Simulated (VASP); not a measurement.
Data:

```
TaS2
1.0
    3.38082     0.00000     0.00000
   -1.69041     2.92788     0.00000
    0.00000     0.00000     6.20082
Ta S
1 2
Cartesian
  0.00000   0.00000   0.00000
  1.69041   0.97596   4.68419
  0.00000   1.95192   1.51663
```

Calculation: r2SCAN meta-GGA, VASP's PBE PAW potentials (set 64) (plane waves; VASP). Run with 400 eV cut-off, 9×9×5 Γ-centred mesh, first-order Methfessel-Paxton smearing of 0.10 eV, potentials Ta_pv S.

Unless said otherwise, spin-orbit coupling is left out, though it shifts the bands of the heavy elements here.

Q: What does the run give for the energy per atom (σ→0), band gap (on the k-mesh) with the smallest direct gap where there is one?

A: 
- band gap (on the k-mesh): none (metal, semimetal or under 0.01 eV)
- energy per atom (σ→0): -22.704 eV/atom

The absolute energy has meaning only against runs of the same code, potentials and settings.

The structure comes from a computed database's TaS2 entry (P-3m1); how it stands against other phases isn't given here. It was relaxed first. The start is the result of an earlier pass. The electron count is odd and the run is not spin-polarised, which forces a metal.
